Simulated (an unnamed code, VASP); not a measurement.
# CdOs (CdOs in the Bh ordering): VASP beside the unnamed code, part 2 of 2

Wanted: the spread between two codes on one cell, functional and k mesh. The cell is generated by rule, not measured, and may not be a known phase. The cell is taken from a series of runs on this material, whose earlier steps may have relaxed, scaled, displaced or heated it; both programs get it as it stands.

VASP 6.6.1 and the unnamed code.

So far: The starting structure; the unnamed code: relaxation of cell and atoms, PBE, pair 1; VASP: relaxation of cell and atoms, PBE, pair 1; Comparison.

## Step 5: unnamed code: relaxation of cell and atoms, PBE, pair 2

Level of this step: the unnamed code beside VASP: Kohn-Sham DFT, plane waves, PBE (unnamed code).

The relaxed volume is the usual yardstick between codes: in a stiff, nearly cubic crystal its relative difference is about their pressure difference at one cell divided by the bulk modulus.

The cell is taken from a series of runs on this material, whose earlier steps may have relaxed, scaled, displaced or heated it; both programs get it as it stands.

Contents of input.yaml:

```yaml
crystal:
  lattice:
    - [2.8301502553, 0.0, 0.0]
    - [-1.4150751277, 2.4509820176, 0.0]
    - [0.0, 0.0, 4.8012828313]
  atoms:
    - { symbol: Cd, position: [0.3333333333, 0.6666666667, 0.25] }
    - { symbol: Os, position: [0.6666666667, 0.3333333333, 0.75] }
kpoints:
  mp_grid: { grid: [12, 12, 6] }
hamiltonian:
  xc: pbe
scf:
  occupations: { method: gaussian, width: 0.1 }
output:
  forces: true
  stress: true
  eigenvalues: true
relax:
  adjacent_minimum: "off"
  f_tol: 0.005
  max_steps: 80
  cell: { stress_tol: 0.05 }
```

Run with:

```sh
> dft run input.yaml --threads 4 --pin off --max-ram 8192MiB --backend cpu --events-out ev --progress --plain --runs-dir out
```

Numbers of over 12 decimals in the logs are rounded to 6 here.

What it wrote:

```text
[...]
Crystal: 2 atoms, lattice volume = 33.305 Å³
Basis set: ecut = 420 eV, 665 PW (Γ), exchange–correlation on 40×40×72 points (8 copies of the dense FFT grid, shifted against one another)
Bands: 22, of which v1, the nominal top of the filled ones, is band 18 counted from 1 (17 counted from 0)
Symmetry: 12 space group operations
[...]
k-points: 76 of 864 (time reversal used)
[...]
k-point 75: bands = [... 14 lower, 17.3180, 17.5825, 18.1023, 19.7877, 22.0708, 24.7954, 25.8196, 25.8330]
--- Relaxed structure (5 steps of the walk, 5 accepted, 1 SCFs on fresh bases) ---
[...]
cell:  # Å, volume = 33.2869 Å³
    - [2.841131, 2.897946428539145e-11, 0]
    - [-1.420566, 2.460492, 0]
    - [0, 0, 4.761676]
  atoms:
    - { symbol: Cd, position: [0.333333, 0.666667, 0.25] }
    - { symbol: Os, position: [0.666667, 0.333333, 0.75] }
[key lines of the parts left out:]
SCF converged after 4 iterations
Free energy (F): -19637.658448 eV
Fermi energy:    20.208190 eV
P = ⅓ Tr σ = 0.0011 GPa (0.011 kbar)
```

The job ended after 9.1 s (4 threads of Arm Neoverse V1, shared host; peak memory 0.39 GiB).

## Step 6: VASP: relaxation of cell and atoms, PBE, pair 2

The same cell, functional, mesh and smearing now go to VASP, with its own data sets.

Contents of INCAR:

```
SYSTEM = CdOs
PREC = Accurate
ENCUT = 600
EDIFF = 1E-07
NELM = 120
ISMEAR = 0
SIGMA = 0.1
LREAL = .FALSE.
ALGO = Normal
GGA = PE
NBANDS = 16
LASPH = .TRUE.
LORBIT = 11
LWAVE = .FALSE.
LCHARG = .FALSE.
ISIF = 3
IBRION = 2
NSW = 80
EDIFFG = -0.005
GGA_COMPAT = .FALSE.
NELMIN = 4
```

Contents of POSCAR:

```
CdOs
1.0
    2.8301500000      0.0000000000      0.0000000000
   -1.4150750000      2.4509820000      0.0000000000
    0.0000000000      0.0000000000      4.8012830000
Cd Os
1 1
Direct
    0.3333333333      0.6666666667      0.2500000521
    0.6666666666      0.3333333334      0.7500000521
```

Contents of KPOINTS:

```
Automatic mesh
0
Gamma
12 12 6
0 0 0
```

PAW data sets: Cd and Os (PBE family, release 64).

Run with:

```sh
> mpirun -np 1 vasp_std
```

What it wrote:

```text
[... set-up lines as in an earlier step ...]
 entering main loop
       N       E                     dE             d eps       ncg     rms          rms(c)
DAV:   1     0.147628823385E+03    0.14763E+03   -0.11500E+04  2432   0.140E+03
DAV:   2    -0.659866572345E+01   -0.15423E+03   -0.14657E+03  2472   0.361E+02
DAV:   3    -0.113445670311E+02   -0.47459E+01   -0.46751E+01  3232   0.636E+01
DAV:   4    -0.113627720538E+02   -0.18205E-01   -0.18196E-01  2728   0.392E+00
[...]
DAV:  11    -0.106383542751E+02   -0.10926E-04   -0.26879E-05  2864   0.545E-02    0.113E-02
DAV:  12    -0.106383544199E+02   -0.14476E-06   -0.14960E-06  3120   0.990E-03    0.488E-03
DAV:  13    -0.106383543402E+02    0.79644E-07   -0.94916E-08  1768   0.365E-03
   1 F= -.10638354E+02 E0= -.10633451E+02  d E =-.106384E+02
[...]
2 F= -.10639038E+02 E0= -.10634362E+02  d E =-.683975E-03
[...]
3 F= -.10639925E+02 E0= -.10635160E+02  d E =-.157100E-02
[...]
4 F= -.10640203E+02 E0= -.10635627E+02  d E =-.277310E-03
[...]
5 F= -.10640364E+02 E0= -.10635725E+02  d E =-.438659E-03
[...]
reached required accuracy - stopping structural energy minimisation
```

OUTCAR, selected parts (step 6):

```text
  Total       -0.0009945     -0.0009945      0.0018259      0.0000000      0.0000000      0.0000000
  in kB       -0.0476894     -0.0476894      0.0875558      0.0000000      0.0000000      0.0000000
  external PRESSURE =      -0.0026077 kB  Pullay stress =       0.0000000 kB

 POSITION                                       TOTAL-FORCE (eV/Angst)
 -----------------------------------------------------------------------------------
     -0.00000      1.64166      1.19294        -0.000000     -0.000000     -0.000000
      1.42172      0.82083      3.57883         0.000000      0.000000      0.000000
 -----------------------------------------------------------------------------------
    total drift:                                0.000000      0.000001     -0.000000

  FREE ENERGIE OF THE ION-ELECTRON SYSTEM (eV)
  ---------------------------------------------------
  free  energy   TOTEN  =       -10.6403639970 eV

  energy  without entropy=      -10.6310860171  energy(sigma->0) =      -10.63572501

[... 2 parts as in an earlier step ...]

[... 2 further parts left out ...]
[key lines of the parts left out:]
E-fermi :   5.5733
```

## Step 7: Side by side

What differs besides the data sets and the points named for the pairs above, as far as they apply: the data sets hold 36 valence electrons in the unnamed code (on its default PAW (the set named soft_2) files) and 20 in VASP. Total energies have different zeros and are not compared.

Both answers:

| quantity | unnamed code | VASP | difference |
| --- | --- | --- | --- |
| volume (Å³) | 33.29 | 33.41 | -0.37 % |
| edge a after relaxation, in the typed setting (Å) | 2.841 | 2.843 | -0.08 % |
| edge c after relaxation, in the typed setting (Å) | 4.762 | 4.772 | -0.21 % |

## Step 8: Outcome

```json
{
 "difference in volume (relaxation of cell and atoms, PBE, pair 1)": "-0.38 %",
 "difference in volume (relaxation of cell and atoms, PBE, pair 2)": "-0.37 %"
}
```

**Reading.** The difference in volume is -0.38 % (relaxation of cell and atoms, PBE, pair 1), within the 1.2 % picked in this series as the mark of a large difference, as far as the stopping tolerances let one tell. The data sets hold unlike numbers of valence electrons (36 in the unnamed code and 20 in VASP), so part of the differences may come from the potentials. 1 further pair of this series is not shown here. How closely two codes agree says nothing of how well the functional describes the real material.

[Lines on the potential files, build, host, timing and source positions are cut from VASP's logs without a mark.]

[Logs are printed without paths, hosts, clocks, repeated set-up lines and the standing remarks that a program may print on its own settings, such as how far it seeks lower states.]

[Hosts, paths, dates, database ids (printed as entryN), source tags and the programs' standing remarks are cut or masked in the printed files.]

[VASP runs that did not converge can be left out without a line of their own.]
